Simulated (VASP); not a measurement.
Computed with PBE GGA + U (Dudarev), VASP's PBE PAW potentials (set 64) (plane waves; VASP 6.6.1).

VASP input:

**KPOINTS**
```
K-points
0
gamma
 7 7 7
```

INCAR:
```
! general
SYSTEM    =  FeO
PREC      =  Accurate
ENCUT     =  400   ! plane-wave cut-off (eV)
LREAL     =  F   ! projection in real space or not
LASPH     =  T   ! aspherical one-centre terms

! electronic loop
EDIFF     =  1E-6
NELM      =  100   ! most electronic steps
ALGO      =  Normal   ! blocked Davidson
LMAXMIX   =  4

! smearing
ISMEAR    =  -1
SIGMA     =  0.02   ! width (eV)

! functional
GGA       =  PE   ! PBE

! spin
ISPIN     =  2   ! spin-polarised
MAGMOM    =  4.0 -4.0 2*0.0

! DFT+U
LDAU      =  T
LDAUTYPE  =  2
LDAUL     =  2 -1
LDAUU     =  8.0 0
LDAUJ     =  0 0

! ions
ISIF      =  2

! output
LWAVE     =  F
LCHARG    =  F
LORBIT    =  11   ! lm-projected
```

**POSCAR**
```
FeO
1.0
  4.3438560000   2.1719280000   2.1719280000
  2.1719280000   4.3438560000   2.1719280000
  2.1719280000   2.1719280000   4.3438560000
Fe O
2 2
direct
  0.0000000000   0.0000000000   0.0000000000
  0.5000000000   0.5000000000   0.5000000000
  0.2500000000   0.2500000000   0.2500000000
  0.7500000000   0.7500000000   0.7500000000
```

POTCAR, in this order: Fe O (PBE.64 set). Program: vasp_std.

At this cut-off the stress carries a Pulay error, which pulls relaxed volumes low.

Task: Estimate the energy per atom (σ→0), cell moment, pressure, band gap (on the k-mesh).

Result: 
The energy per atom (σ→0) is -5.788 eV/atom. The cell moment comes out as 0.00 μB. The band gap (on the k-mesh) comes out as none (metal, semimetal or under 0.01 eV) and the pressure comes out as -7.61 GPa.

### OSZICAR
```
...
DAV:  14    -0.231506365446E+02   -0.33917E-02   -0.20823E-02  4494   0.141E+00    0.158E-01
DAV:  15    -0.231512364707E+02   -0.59993E-03   -0.18397E-03  4442   0.435E-01    0.602E-02
DAV:  16    -0.231514707030E+02   -0.23423E-03   -0.78181E-04  4252   0.233E-01    0.318E-02
DAV:  17    -0.231515648449E+02   -0.94142E-04   -0.39267E-04  4278   0.172E-01    0.246E-02
DAV:  18    -0.231515940907E+02   -0.29246E-04   -0.18782E-04  4738   0.124E-01    0.175E-02
DAV:  19    -0.231515993580E+02   -0.52673E-05   -0.13121E-05  4230   0.391E-02    0.772E-03
DAV:  20    -0.231516000281E+02   -0.67014E-06   -0.18260E-06  2644   0.210E-02
   1 F= -.23151600E+02 E0= -.23150117E+02  d E =-.296673E-02  mag=    -0.0000
```

The structure is a typed FeO crystal. The cell was not relaxed at this level. The k-mesh is coarse (spacing up to 0.34 per Å, 2π included), so the numbers may not be converged in it. The run is one of a series of settings (LDAU = .TRUE., LDAUJ = 0 0, LDAUL = 2 -1, LDAUTYPE = 2, LDAUU = 8.0 0 against the base run), some of them coarse on purpose. FeO is an insulator, and PBE+U with a U this large normally opens a gap in it. This gapless solution is thus most likely a metastable orbital state, and its energy, pressure and missing gap shouldn't be taken for those of the ground state.
